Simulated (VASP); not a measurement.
All values below come from r2SCAN meta-GGA, VASP's PBE PAW potentials (set 64) (plane waves; VASP 6.6.1).

VASP ran on this input.

### INCAR
```
! general
SYSTEM  = Se
PREC    = Accurate
ENCUT   = 400   ! plane-wave cut-off (eV)
LREAL   = .False.   ! projection in real space or not
LASPH   = .True.

! electronic loop
EDIFF   = 1E-6
NELM    = 100   ! most electronic steps
ALGO    = Normal   ! blocked Davidson
LMAXMIX = 4
LMIXTAU = .True.

! smearing
ISMEAR  = 0   ! Gaussian
SIGMA   = 0.05   ! width (eV)

! functional
METAGGA = R2SCAN

! ions
IBRION  = 2   ! conjugate gradients
NSW     = 60
ISIF    = 4
EDIFFG  = -0.01

! output
LWAVE   = .False.
LCHARG  = .False.
```

File POSCAR:
```
Se
1
    4.1569220000     0.0000000000     0.0000000000
   -2.0784610000     3.6000000000     0.0000000000
    0.0000000000     0.0000000000    16.0000000000
Se
2
Direct
  0.0000000000   0.0000000000   0.5000000000
  0.6666670000   0.3333330000   0.5000000000
```

File KPOINTS:
```
K-points
0
gamma
7 7 1
0 0 0
```

POTCAR, in this order: Se (PBE.64 set). Program: vasp_std.

The cell holds a wide vacuum, so values per volume refer to the whole cell.

Problem. Estimate the energy per atom (σ→0), band gap (on the k-mesh).

Solution. 
* **energy per atom (σ→0)**: -13.670 eV/atom
* **band gap (on the k-mesh)**: none (metal, semimetal or under 0.01 eV)

OSZICAR:
```
...
DAV:  10    -0.273417518232E+02   -0.82292E-05   -0.63737E-05   188   0.785E-02    0.108E-03
DAV:  11    -0.273417748347E+02   -0.23011E-04   -0.20094E-05   160   0.630E-02    0.138E-03
DAV:  12    -0.273417882311E+02   -0.13396E-04   -0.52584E-06   168   0.224E-02    0.106E-03
DAV:  13    -0.273418019190E+02   -0.13688E-04   -0.67702E-06   160   0.350E-02    0.319E-04
DAV:  14    -0.273418003232E+02    0.15958E-05   -0.22838E-06   168   0.223E-02    0.349E-04
DAV:  15    -0.273418034666E+02   -0.31435E-05   -0.13505E-06   162   0.163E-02    0.214E-04
DAV:  16    -0.273418044015E+02   -0.93493E-06   -0.62739E-07    98   0.115E-02
   5 F= -.27341804E+02 E0= -.27340426E+02  d E =-.326601E+00
```

The cell is a hypothetical flat honeycomb sheet of Se with vacuum, not a known form of selenium. Symmetry keeps it flat during the relaxation, and the run isn't spin-polarised, so neither buckling nor magnetism was tested.
